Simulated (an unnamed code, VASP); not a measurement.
# InH in two plane-wave programs

Wanted: the spread between two codes on one cell, functional and k mesh. The cell is generated by rule, not measured, and may not be a known phase. The cell is taken from a series of runs on this material, whose earlier steps may have relaxed, scaled, displaced or heated it; both programs get it as it stands.

Calculated with the unnamed code; plane waves, with VASP 6.6.1 beside it; PBEsol.

The structure was built from a prototype and need not be the compound's stable phase.

**1. Starting point**

It takes space group F-43m (No. 216, cubic). Conventional cell: a = 5.084 Å, b = 5.084 Å, c = 5.084 Å, α = 90.00°, β = 90.00°, γ = 90.00°. Nearest to In lie 4 H at 2.20 Å. H has 4 In at 2.20 Å nearest. Farther neighbours are not listed.

**2. VASP: zone-centre phonons, PBEsol**

Second derivatives magnify differences that forces hide, and they need a tight electronic threshold.

Lines of VASP's logs that name or quote its potential files are left out.

Contents of INCAR:

```
SYSTEM = InH
PREC = Accurate
ENCUT = 500
EDIFF = 1E-08
NELM = 120
ISMEAR = 1
SIGMA = 0.15
LREAL = .FALSE.
ALGO = Normal
GGA = PS
NBANDS = 13
LORBIT = 11
LWAVE = .FALSE.
LCHARG = .FALSE.
ISIF = 2
IBRION = 8
LASPH = .TRUE.
GGA_COMPAT = .FALSE.
KPAR = 2
```

Contents of POSCAR:

```
InH
1.0
    0.0000000000      2.5418058941      2.5418058941
    2.5418058941      0.0000000000      2.5418058941
    2.5418058941      2.5418058941      0.0000000000
In H
1 1
Direct
    0.0000000000      0.0000000000      0.0000000000
    0.2500000000      0.2500000000      0.2500000000
```

Contents of KPOINTS:

```
Automatic mesh
0
Gamma
12 12 12
0 0 0
```

PAW data sets: In_d and H (PBE family, release 64).

On the command line:

```
mpirun -np 2 vasp_std
```

Numbers of over 12 decimals in the logs are rounded to 6 here.

What it wrote:

```text
[banner, memory and clock lines left out]
running    2 mpi-ranks, on    1 nodes
 distrk:  each k-point on    1 cores,    2 groups
 distr:  one band on    1 cores,    1 groups

 POSCAR found type information on POSCAR InH
 POSCAR found :  2 types and       2 ions
|                                                                             |
|               ----> ADVICE to this user running VASP <----                  |
|                                                                             |
|     You enforced a specific xc type in the INCAR file but a different       |
|     [... a line on the potential file left out ...]
|     I HOPE YOU KNOW WHAT YOU ARE DOING!                                     |
|                                                                             |

 LDA part: xc-table for (Slater+PW92), standard interpolation
 POSCAR, INCAR and KPOINTS ok, starting setup
 FFT: planning ... GRIDC
 FFT: planning ... GRID_SOFT
 FFT: planning ... GRID
 WAVECAR not read
 entering main loop
       N       E                     dE             d eps       ncg     rms          rms(c)
DAV:   1     0.805104371959E+02    0.80510E+02   -0.66342E+03  1900   0.130E+03
DAV:   2    -0.106067452119E+01   -0.81571E+02   -0.78739E+02  1962   0.287E+02
DAV:   3    -0.550504302490E+01   -0.44444E+01   -0.44066E+01  2297   0.668E+01
DAV:   4    -0.561293595717E+01   -0.10789E+00   -0.10787E+00  2389   0.105E+01
DAV:   5    -0.561770452935E+01   -0.47686E-02   -0.47685E-02  2634   0.197E+00    0.311E+00
DAV:   6    -0.542904727638E+01    0.18866E+00   -0.21397E-01  2533   0.656E+00    0.152E+00
DAV:   7    -0.540023958972E+01    0.28808E-01   -0.79970E-02  2794   0.269E+00    0.436E-01
DAV:   8    -0.540058793669E+01   -0.34835E-03   -0.81750E-03  2327   0.988E-01    0.142E-01
DAV:   9    -0.540060628792E+01   -0.18351E-04   -0.11870E-04  2723   0.104E-01    0.109E-01
DAV:  10    -0.540062476604E+01   -0.18478E-04   -0.27258E-05  2362   0.820E-02    0.218E-02
DAV:  11    -0.540062842777E+01   -0.36617E-05   -0.25295E-06  2217   0.159E-02    0.314E-03
DAV:  12    -0.540062832428E+01    0.10349E-06   -0.98748E-08  2337   0.250E-03    0.751E-04
DAV:  13    -0.540062825590E+01    0.68374E-07   -0.10713E-08  2119   0.842E-04    0.119E-04
DAV:  14    -0.540062825044E+01    0.54602E-08   -0.88275E-10  1151   0.352E-04
   1 F= -.54006283E+01 E0= -.54000810E+01  d E =-.164163E-02
 Linear response reoptimize wavefunctions to high precision
DAV:   1    -0.540062824755E+01    0.28901E-08   -0.26613E-10  1441   0.229E-04
DAV:   2    -0.540062824757E+01   -0.18645E-10   -0.61577E-11  1076   0.725E-05
 Linear response DOF=           2
 Linear response progress:
  Degree of freedom:   1/  2
       N       E                     dE             d eps       ncg     rms          rms(c)
RMM:   1    -0.228935329532E+00   -0.22894E+00   -0.15437E-01  9398   0.458E+00
RMM:   2    -0.231548352426E+00   -0.26130E-02   -0.10532E-02 12574   0.997E-01    0.513E-02
RMM:   3    -0.231543043632E+00    0.53088E-05   -0.12373E-03 13196   0.293E-01    0.231E-02
RMM:   4    -0.231415713813E+00    0.12733E-03   -0.79871E-05 14164   0.899E-02    0.179E-02
RMM:   5    -0.231388603441E+00    0.27110E-04   -0.12939E-05 13948   0.318E-02    0.674E-03
RMM:   6    -0.231376206783E+00    0.12397E-04   -0.26456E-06 14125   0.135E-02    0.191E-03
RMM:   7    -0.231379021082E+00   -0.28143E-05   -0.47745E-07 13929   0.468E-03    0.808E-04
RMM:   8    -0.231377976873E+00    0.10442E-05   -0.12064E-07 14799   0.192E-03    0.491E-04
RMM:   9    -0.231378025388E+00   -0.48515E-07   -0.54891E-09 15257   0.882E-04    0.661E-04
RMM:  10    -0.231377518487E+00    0.50690E-06    0.82241E-08 14139   0.558E-04    0.374E-04
RMM:  11    -0.231377251608E+00    0.26688E-06    0.10668E-07 15383   0.299E-04    0.419E-04
RMM:  12    -0.231377024940E+00    0.22667E-06    0.55922E-08 14975   0.184E-04    0.385E-04
RMM:  13    -0.231376899340E+00    0.12560E-06    0.45580E-08 15268   0.131E-04    0.307E-04
RMM:  14    -0.231376887344E+00    0.11996E-07    0.23849E-08 14356   0.102E-04    0.255E-04
RMM:  15    -0.231376762997E+00    0.12435E-06    0.68763E-09 14284   0.861E-05    0.102E-04
RMM:  16    -0.231376658101E+00    0.10490E-06    0.20495E-09 14866   0.732E-05    0.506E-05
RMM:  17    -0.231376614936E+00    0.43165E-07   -0.97864E-10 14570   0.678E-05    0.265E-05
RMM:  18    -0.231376597476E+00    0.17460E-07   -0.28483E-09 14736   0.639E-05    0.326E-06
RMM:  19    -0.231376599766E+00   -0.22905E-08   -0.37705E-09 10984   0.606E-05    0.950E-07
 first order change of Fermi-energy  -0.49845E-04
 force on displaced ion       1 direction 1 :  -0.253  -0.000  -0.000
 Linear response progress:
  Degree of freedom:   2/  2
       N       E                     dE             d eps       ncg     rms          rms(c)
RMM:   1    -0.147579265611E-01   -0.14758E-01    0.33748E-03 13051   0.762E-01
RMM:   2    -0.142691686781E-01    0.48876E-03   -0.96741E-04 11660   0.242E-01    0.630E-02
RMM:   3    -0.144935025759E-01   -0.22433E-03   -0.11175E-04 13349   0.899E-02    0.339E-02
RMM:   4    -0.148912735746E-01   -0.39777E-03   -0.39545E-05 12844   0.429E-02    0.290E-03
RMM:   5    -0.149174026683E-01   -0.26129E-04   -0.36232E-06 14097   0.142E-02    0.283E-03
RMM:   6    -0.149175862715E-01   -0.18360E-06   -0.84403E-07 14354   0.550E-03    0.203E-03
RMM:   7    -0.149208359554E-01   -0.32497E-05   -0.12932E-07 14491   0.192E-03    0.121E-03
RMM:   8    -0.149205383262E-01    0.29763E-06   -0.23574E-08 13974   0.803E-04    0.301E-04
RMM:   9    -0.149204590102E-01    0.79316E-07   -0.31461E-09 14945   0.334E-04    0.245E-04
RMM:  10    -0.149205322696E-01   -0.73259E-07   -0.36941E-09 15303   0.123E-04    0.487E-04
RMM:  11    -0.149203340377E-01    0.19823E-06   -0.25085E-10 14114   0.576E-05    0.997E-05
RMM:  12    -0.149203416175E-01   -0.75798E-08   -0.59459E-10 15290   0.256E-05    0.434E-05
 first order change of Fermi-energy   0.48437E-05
 force on displaced ion       2 direction 1 :  -0.272  -0.000  -0.000
 Linear response finished
```

OUTCAR, selected parts (step 2):

```text
ion  position               nearest neighbor table
   1  0.000  0.000  0.000-   2 2.20   2 2.20   2 2.20   2 2.20
   2  0.250  0.250  0.250-   1 2.20   1 2.20   1 2.20   1 2.20

  LATTYP: Found a face centered cubic cell.
 ALAT       =     5.0836117882

 Subroutine GETGRP returns: Found 24 space group operations
 (whereof 24 operations were pure point group operations)

The static configuration has the point symmetry T_d .

 Found     72 irreducible k-points:

   k-points           NKPTS =     72   k-points in BZ     NKDIM =     72   number of bands    NBANDS=     13

   dimension x,y,z NGX =    28 NGY =   28 NGZ =   28
   dimension x,y,z NGXF=    56 NGYF=   56 NGZF=   56

   ENCUT  =  500.0 eV  36.75 Ry    6.06 a.u.   6.55  6.55  6.55*2*pi/ulx,y,z

   NELECT =      14.0000    total number of electrons

 k-points in reciprocal lattice and weights: Automatic mesh
   0.00000000  0.00000000  0.00000000       0.001
   0.08333333  0.00000000  0.00000000       0.005
   0.16666667  0.00000000  0.00000000       0.005
   0.25000000  0.00000000  0.00000000       0.005
   0.33333333  0.00000000  0.00000000       0.005
   0.41666667  0.00000000  0.00000000       0.005
   0.50000000  0.00000000  0.00000000       0.002
   0.08333333  0.08333333  0.00000000       0.003
   0.16666667  0.08333333  0.00000000       0.014
[...]
-0.33333333  0.50000000  0.16666667       0.007
  -0.25000000  0.50000000  0.25000000       0.003

 average (electrostatic) potential at core
       1 -95.2791       2 -31.0431

  Total       -0.0159371     -0.0159371     -0.0159371      0.0000000      0.0000000      0.0000000
  in kB       -0.7774314     -0.7774314     -0.7774314      0.0000000      0.0000000      0.0000000
  external PRESSURE =      -0.7774314 kB  Pullay stress =       0.0000000 kB

  energy-cutoff  :      500.00
  volume of cell :       32.84
      direct lattice vectors                 reciprocal lattice vectors
     0.000000000  2.541805894  2.541805894    -0.196710536  0.196710536  0.196710536
     2.541805894  0.000000000  2.541805894     0.196710536 -0.196710536  0.196710536
     2.541805894  2.541805894  0.000000000     0.196710536  0.196710536 -0.196710536

 POSITION                                       TOTAL-FORCE (eV/Angst)
 -----------------------------------------------------------------------------------
      0.00000      0.00000      0.00000         0.000000      0.000000      0.000000
      1.27090      1.27090      1.27090        -0.000000     -0.000000     -0.000000
 -----------------------------------------------------------------------------------
    total drift:                               -0.000000     -0.000000     -0.000000

 Eigenvectors and eigenvalues of the dynamical matrix
 ----------------------------------------------------

   1 f  =    8.192358 THz    51.474101 2PiTHz  273.267637 cm-1    33.880854 meV
             X         Y         Z           dx          dy          dz
      0.000000  0.000000  0.000000    -0.033181   -0.083347    0.000000
      1.270903  1.270903  1.270903     0.368388    0.925334    0.000000

   2 f  =    8.192358 THz    51.474101 2PiTHz  273.267637 cm-1    33.880854 meV
             X         Y         Z           dx          dy          dz
      0.000000  0.000000  0.000000    -0.083347    0.033181   -0.000000
      1.270903  1.270903  1.270903     0.925334   -0.368388   -0.000000

   3 f  =    8.192358 THz    51.474101 2PiTHz  273.267637 cm-1    33.880854 meV
             X         Y         Z           dx          dy          dz
      0.000000  0.000000  0.000000     0.000000    0.000000   -0.089709
      1.270903  1.270903  1.270903     0.000000   -0.000000    0.995968

   4 f/i=    0.026416 THz     0.165977 2PiTHz    0.881142 cm-1     0.109248 meV
             X         Y         Z           dx          dy          dz
      0.000000  0.000000  0.000000     0.004409    0.102164    0.990705
      1.270903  1.270903  1.270903     0.000397    0.009202    0.089235

   5 f/i=    0.026416 THz     0.165977 2PiTHz    0.881142 cm-1     0.109248 meV
             X         Y         Z           dx          dy          dz
      0.000000  0.000000  0.000000    -0.204987   -0.969410    0.100880
      1.270903  1.270903  1.270903    -0.018464   -0.087317    0.009086

   6 f/i=    0.026416 THz     0.165977 2PiTHz    0.881142 cm-1     0.109248 meV
             X         Y         Z           dx          dy          dz
      0.000000  0.000000  0.000000     0.974635   -0.204350    0.016736
      1.270903  1.270903  1.270903     0.087787   -0.018406    0.001507

 ELASTIC MODULI CONTR FROM IONIC RELAXATION (kBar)
 Direction    XX          YY          ZZ          XY          YZ          ZX
 --------------------------------------------------------------------------------
 XX          -0.0000     -0.0000      0.0000      0.0000     -0.0000      0.0000
 YY          -0.0000     -0.0000     -0.0000      0.0000      0.0000      0.0000
 ZZ           0.0000     -0.0000     -0.0000     -0.0000      0.0000      0.0000
 XY           0.0000      0.0000     -0.0000   -247.4816      0.0000      0.0000
 YZ          -0.0000      0.0000      0.0000      0.0000   -247.4816      0.0000
 ZX           0.0000      0.0000      0.0000      0.0000      0.0000   -247.4816
 --------------------------------------------------------------------------------
```

[end of part 1 of 2]

[Lines on the potential files, build, host, timing and source positions are cut from VASP's logs without a mark.]

[Logs are printed without paths, hosts, clocks, repeated set-up lines and the standing remarks that a program may print on its own settings, such as how far it seeks lower states.]

[Hosts, paths, dates, database ids (printed as entryN), source tags and the programs' standing remarks are cut or masked in the printed files.]

[VASP runs that did not converge can be left out without a line of their own.]
